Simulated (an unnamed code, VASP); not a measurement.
## Cross-check of Ba between VASP and the unnamed code

Aim: how closely do two programs agree when they are given the same cell, functional and k mesh? The cell is taken from a series of runs on this material, whose earlier steps may have relaxed, scaled, displaced or heated it; both programs get it as it stands.

Main program and level: unnamed code; plane waves, with VASP 6.6.1 beside it; LDA.

**1. The starting structure**

The cell holds 5 atoms: 5 Ba. Cell: a = 4.127 Å, b = 4.127 Å, c = 52.197 Å, α = 90.0°, β = 90.0°, γ = 67.8°. Vacuum lies along c.

**2. VASP: zone-centre phonons, LDA**

Second derivatives magnify differences that forces hide, and they need a tight electronic threshold.

Lines of VASP's logs that name or quote its potential files are left out.

The input, INCAR:

```
SYSTEM = Ba
PREC = Accurate
ENCUT = 500
EDIFF = 1E-08
NELM = 120
ISMEAR = 1
SIGMA = 0.15
LREAL = .FALSE.
ALGO = Normal
GGA = PW92
NBANDS = 31
LORBIT = 11
LWAVE = .FALSE.
LCHARG = .FALSE.
ISIF = 2
IBRION = 8
LASPH = .TRUE.
GGA_COMPAT = .FALSE.
NELMDL = -8
KPAR = 2
```

The input, POSCAR:

```
Ba
1.0
    2.3015134773      3.4258914366      0.0000000000
   -2.3015134773      3.4258914366      0.0000000000
    0.0000000000      0.0000000000     52.1974011064
Ba
5
Direct
    0.0000000000      0.0000000000      0.1311883951
    0.5000000000      0.5000000000      0.1954043717
    0.0000000000      0.0000000000      0.2605369178
    0.5000000000      0.5000000000      0.3256694639
    0.0000000000      0.0000000000      0.3898854405
```

The input, KPOINTS:

```
Automatic mesh
0
Gamma
8 8 1
0 0 0
```

PAW data sets: Ba_sv (LDA family, release 64).

Command:

```
> mpirun -np 2 vasp_std
```

Numbers of over 12 decimals in the logs are rounded to 6 here.

The program printed:

```text
[banner, memory and clock lines left out]
running    2 mpi-ranks, on    1 nodes
 distrk:  each k-point on    1 cores,    2 groups
 distr:  one band on    1 cores,    1 groups

 POSCAR found type information on POSCAR Ba
 POSCAR found :  1 types and       5 ions
|                                                                             |
|               ----> ADVICE to this user running VASP <----                  |
|                                                                             |
|     You enforced a specific xc type in the INCAR file but a different       |
|     [... a line on the potential file left out ...]
|     I HOPE YOU KNOW WHAT YOU ARE DOING!                                     |
|                                                                             |

 LDA part: xc-table for (Slater(with rela. corr.)+PW92), standard interpolation
|                                                                             |
|           W    W    AA    RRRRR   N    N  II  N    N   GGGG   !!!           |
|           W    W   A  A   R    R  NN   N  II  NN   N  G    G  !!!           |
|           W    W  A    A  R    R  N N  N  II  N N  N  G       !!!           |
|           W WW W  AAAAAA  RRRRR   N  N N  II  N  N N  G  GGG   !            |
|           WW  WW  A    A  R   R   N   NN  II  N   NN  G    G                |
|           W    W  A    A  R    R  N    N  II  N    N   GGGG   !!!           |
|                                                                             |
|     One of the lattice vectors is very long (>50 A), but AMIN is rather     |
|     large. This can spoil convergence since charge sloshing might occur     |
|     along the long lattice vector. If problems with convergence are         |
|     observed, try to decrease AMIN to a smaller value (e.g. 0.01).          |
|     Note: This warning only applies if the self-consistency cycle is        |
|     used.                                                                   |
|                                                                             |

 POSCAR, INCAR and KPOINTS ok, starting setup
 FFT: planning ... GRIDC
 FFT: planning ... GRID_SOFT
 FFT: planning ... GRID
 WAVECAR not read
 entering main loop
       N       E                     dE             d eps       ncg     rms          rms(c)
DAV:   1     0.504333028678E+03    0.50433E+03   -0.17332E+04  1526   0.110E+03
DAV:   2     0.577428950006E+02   -0.44659E+03   -0.44088E+03  1999   0.247E+02
DAV:   3    -0.827080133256E+01   -0.66014E+02   -0.65426E+02  1778   0.101E+02
DAV:   4    -0.116555772378E+02   -0.33848E+01   -0.33506E+01  1982   0.210E+01
DAV:   5    -0.117580386448E+02   -0.10246E+00   -0.10199E+00  2030   0.378E+00
DAV:   6    -0.117620310503E+02   -0.39924E-02   -0.39824E-02  1911   0.603E-01
DAV:   7    -0.117621955449E+02   -0.16449E-03   -0.16424E-03  2046   0.988E-02
DAV:   8    -0.117622083154E+02   -0.12770E-04   -0.12746E-04  1901   0.178E-02    0.499E+00
DAV:   9    -0.120159795467E+02   -0.25377E+00   -0.14468E+01  1868   0.107E+01    0.502E+00
DAV:  10    -0.108754285786E+02    0.11406E+01   -0.14574E+01  1861   0.588E+00    0.293E+00
DAV:  11    -0.104168795815E+02    0.45855E+00   -0.23301E+00  1739   0.410E+00    0.488E-01
DAV:  12    -0.104213755326E+02   -0.44960E-02   -0.22982E-01  1820   0.127E+00    0.403E-01
DAV:  13    -0.104155956386E+02    0.57799E-02   -0.34978E-02  1790   0.648E-01    0.205E-01
DAV:  14    -0.104072601551E+02    0.83355E-02   -0.22968E-02  1678   0.324E-01    0.128E-01
[...]
DAV:  20    -0.104094117618E+02   -0.33864E-03   -0.10322E-04  1714   0.208E-02    0.633E-03
DAV:  21    -0.104096286304E+02   -0.21687E-03   -0.29390E-05  1522   0.138E-02    0.336E-03
DAV:  22    -0.104097150988E+02   -0.86468E-04   -0.10545E-05  1614   0.503E-03    0.252E-03
DAV:  23    -0.104097629882E+02   -0.47889E-04   -0.31689E-06  1636   0.415E-03    0.126E-03
DAV:  24    -0.104097935275E+02   -0.30539E-04   -0.22536E-06  1520   0.229E-03    0.855E-04
DAV:  25    -0.104098058266E+02   -0.12299E-04   -0.57501E-07  1682   0.144E-03    0.444E-04
DAV:  26    -0.104098130203E+02   -0.71938E-05   -0.19905E-07  1290   0.101E-03    0.233E-04
DAV:  27    -0.104098169443E+02   -0.39240E-05   -0.73907E-08  1286   0.704E-04    0.196E-04
[...]
RMM:   6    -0.183691035992E+00    0.31771E-03   -0.78187E-05  2540   0.164E-02    0.303E-03
RMM:   7    -0.183711443057E+00   -0.20407E-04   -0.30486E-05  2719   0.634E-03    0.181E-03
RMM:   8    -0.183717493661E+00   -0.60506E-05   -0.11903E-05  2914   0.290E-03    0.108E-03
RMM:   9    -0.183721453181E+00   -0.39595E-05   -0.69351E-06  2896   0.162E-03    0.569E-04
RMM:  10    -0.183724775890E+00   -0.33227E-05   -0.36641E-06  2808   0.109E-03    0.281E-04
RMM:  11    -0.183726124436E+00   -0.13485E-05   -0.18143E-06  2840   0.653E-04    0.910E-05
RMM:  12    -0.183726029271E+00    0.95165E-07   -0.10345E-06  2894   0.389E-04    0.594E-05
RMM:  13    -0.183726105285E+00   -0.76014E-07   -0.69046E-07  2867   0.255E-04    0.277E-05
RMM:  14    -0.183726154445E+00   -0.49159E-07   -0.39107E-07  2919   0.172E-04    0.260E-05
RMM:  15    -0.183726272570E+00   -0.11813E-06   -0.23127E-07  2462   0.135E-04    0.118E-05
RMM:  16    -0.183726332737E+00   -0.60167E-07   -0.11981E-07  2653   0.948E-05    0.452E-06
[...]
first order change of Fermi-energy  -0.14060E-01
 force on displaced ion       2 direction 3 :   0.000  -0.000  -1.819
 Linear response progress:
  Degree of freedom:   7/  9
       N       E                     dE             d eps       ncg     rms          rms(c)
RMM:   1    -0.180982802296E+00   -0.18098E+00    0.34497E-01  2086   0.179E+00
RMM:   2    -0.186197895843E+00   -0.52151E-02   -0.34060E-02  2376   0.403E-01    0.577E-02
RMM:   3    -0.187210531778E+00   -0.10126E-02   -0.28590E-03  2536   0.104E-01    0.388E-02
RMM:   4    -0.187256640555E+00   -0.46109E-04   -0.29863E-04  2614   0.344E-02    0.133E-02
RMM:   5    -0.187301336668E+00   -0.44696E-04   -0.78834E-05  2754   0.135E-02    0.298E-03
RMM:   6    -0.187314158855E+00   -0.12822E-04   -0.31929E-05  2713   0.623E-03    0.243E-03
RMM:   7    -0.187328485088E+00   -0.14326E-04   -0.97729E-06  2480   0.350E-03    0.506E-04
RMM:   8    -0.187332911005E+00   -0.44259E-05   -0.63555E-06  2843   0.163E-03    0.235E-04
RMM:   9    -0.187334469642E+00   -0.15586E-05   -0.23891E-06  2873   0.888E-04    0.100E-04
RMM:  10    -0.187334848414E+00   -0.37877E-06   -0.16204E-06  2933   0.543E-04    0.529E-05
RMM:  11    -0.187335081165E+00   -0.23275E-06   -0.96362E-07  2667   0.359E-04    0.289E-05
RMM:  12    -0.187335307427E+00   -0.22626E-06   -0.59488E-07  2690   0.253E-04    0.127E-05
RMM:  13    -0.187335262958E+00    0.44469E-07   -0.30209E-07  2673   0.169E-04    0.135E-05
RMM:  14    -0.187335289465E+00   -0.26506E-07   -0.20222E-07  2890   0.118E-04    0.142E-05
RMM:  15    -0.187335245877E+00    0.43587E-07   -0.11278E-07  2405   0.924E-05    0.235E-05
RMM:  16    -0.187335337702E+00   -0.91825E-07   -0.85273E-08  2463   0.786E-05    0.153E-05
RMM:  17    -0.187335395729E+00   -0.58027E-07   -0.48133E-08  2565   0.625E-05    0.132E-05
RMM:  18    -0.187335407526E+00   -0.11797E-07   -0.36604E-08  2545   0.488E-05    0.126E-05
RMM:  19    -0.187335409450E+00   -0.19242E-08   -0.22732E-08  2088   0.414E-05    0.137E-05
 first order change of Fermi-energy  -0.78283E-04
 force on displaced ion       3 direction 1 :  -0.705   0.000  -0.000
 Linear response progress:
  Degree of freedom:   8/  9
       N       E                     dE             d eps       ncg     rms          rms(c)
RMM:   1    -0.176858941461E+00   -0.17686E+00    0.33033E-01  2049   0.176E+00
RMM:   2    -0.182470691611E+00   -0.56118E-02   -0.31571E-02  2358   0.377E-01    0.553E-02
RMM:   3    -0.183480627352E+00   -0.10099E-02   -0.25554E-03  2471   0.992E-02    0.384E-02
RMM:   4    -0.183536793525E+00   -0.56166E-04   -0.30743E-04  2535   0.337E-02    0.123E-02
RMM:   5    -0.183589295380E+00   -0.52502E-04   -0.72317E-05  2712   0.130E-02    0.456E-03
RMM:   6    -0.183595253845E+00   -0.59585E-05   -0.28195E-05  2702   0.614E-03    0.249E-03
RMM:   7    -0.183615610632E+00   -0.20357E-04   -0.90311E-06  2463   0.354E-03    0.601E-04
RMM:   8    -0.183620636708E+00   -0.50261E-05   -0.62348E-06  2765   0.163E-03    0.336E-04
RMM:   9    -0.183622611563E+00   -0.19749E-05   -0.25368E-06  2858   0.881E-04    0.111E-04
RMM:  10    -0.183622544098E+00    0.67465E-07   -0.11333E-06  2915   0.509E-04    0.712E-05
RMM:  11    -0.183622850558E+00   -0.30646E-06   -0.99481E-07  2563   0.335E-04    0.424E-05
RMM:  12    -0.183623122954E+00   -0.27240E-06   -0.19630E-07  2485   0.242E-04    0.246E-05
RMM:  13    -0.183622980075E+00    0.14288E-06   -0.35641E-07  2453   0.157E-04    0.304E-05
RMM:  14    -0.183623031900E+00   -0.51824E-07   -0.14871E-07  2691   0.102E-04    0.234E-05
[...]
RMM:  20    -0.183623371666E+00   -0.76697E-07   -0.24503E-08  2755   0.355E-05    0.251E-05
RMM:  21    -0.183623428300E+00   -0.56634E-07   -0.28844E-09  2699   0.298E-05    0.348E-05
RMM:  22    -0.183623405068E+00    0.23232E-07    0.24926E-09  2352   0.232E-05    0.296E-05
RMM:  23    -0.183623365715E+00    0.39353E-07   -0.98226E-09  2624   0.240E-05    0.215E-05
RMM:  24    -0.183623332696E+00    0.33019E-07   -0.10616E-08  2595   0.219E-05    0.151E-05
RMM:  25    -0.183623305547E+00    0.27149E-07   -0.16977E-08  2660   0.208E-05    0.945E-06
RMM:  26    -0.183623291479E+00    0.14068E-07   -0.13144E-08  2424   0.184E-05    0.629E-06
RMM:  27    -0.183623296073E+00   -0.45944E-08   -0.13142E-08  1929   0.164E-05    0.694E-06
 first order change of Fermi-energy  -0.11593E-03
 force on displaced ion       3 direction 2 :   0.000  -0.092  -0.000
 Linear response progress:
  Degree of freedom:   9/  9
       N       E                     dE             d eps       ncg     rms          rms(c)
RMM:   1    -0.252120252153E+00   -0.25212E+00    0.39946E-01  2265   0.193E+00
RMM:   2    -0.261436164101E+00   -0.93159E-02   -0.32763E-02  2516   0.393E-01    0.739E-02
RMM:   3    -0.262997181415E+00   -0.15610E-02   -0.17778E-03  2726   0.116E-01    0.865E-02
RMM:   4    -0.262992417360E+00    0.47641E-05   -0.12733E-03  2621   0.533E-02    0.794E-02
RMM:   5    -0.262282716907E+00    0.70970E-03   -0.17013E-04  2451   0.342E-02    0.229E-02
RMM:   6    -0.262311098223E+00   -0.28381E-04   -0.68009E-05  2481   0.231E-02    0.705E-03
RMM:   7    -0.262308479985E+00    0.26182E-05   -0.15797E-05  2519   0.887E-03    0.318E-03
RMM:   8    -0.262317169120E+00   -0.86891E-05   -0.73547E-06  2729   0.383E-03    0.141E-03
RMM:   9    -0.262318807867E+00   -0.16387E-05   -0.41042E-06  2655   0.191E-03    0.114E-03
RMM:  10    -0.262322166547E+00   -0.33587E-05   -0.28537E-06  2495   0.157E-03    0.421E-04
RMM:  11    -0.262323106661E+00   -0.94011E-06    0.20302E-07  2625   0.776E-04    0.214E-04
RMM:  12    -0.262323100672E+00    0.59889E-08   -0.77934E-07  2695   0.462E-04    0.978E-05
RMM:  13    -0.262323185618E+00   -0.84945E-07   -0.22411E-07  2686   0.299E-04    0.566E-05
RMM:  14    -0.262323262032E+00   -0.76414E-07   -0.31248E-07  2551   0.227E-04    0.583E-05
RMM:  15    -0.262323221871E+00    0.40162E-07    0.44665E-08  2577   0.162E-04    0.199E-05
RMM:  16    -0.262323215791E+00    0.60799E-08   -0.11938E-07  2638   0.134E-04    0.188E-05
RMM:  17    -0.262323197874E+00    0.17917E-07   -0.11675E-07  2756   0.895E-05    0.617E-06
RMM:  18    -0.262323218305E+00   -0.20431E-07   -0.43301E-08  2756   0.691E-05    0.420E-06
RMM:  19    -0.262323223479E+00   -0.51742E-08   -0.30663E-09  2598   0.559E-05    0.317E-06
 first order change of Fermi-energy  -0.20587E-04
 force on displaced ion       3 direction 3 :   0.000  -0.000  -1.682
 Linear response finished
```

Hardware: 2 MPI ranks of AMD EPYC 9R14 (Zen 4), shared host.

(Continued in part 2 of 2.)

[Lines on the potential files, build, host, timing and source positions are cut from VASP's logs without a mark.]

[Logs are printed without paths, hosts, clocks, repeated set-up lines and the standing remarks that a program may print on its own settings, such as how far it seeks lower states.]

[Hosts, paths, dates, database ids (printed as entryN), source tags and the programs' standing remarks are cut or masked in the printed files.]

[VASP runs that did not converge can be left out without a line of their own.]
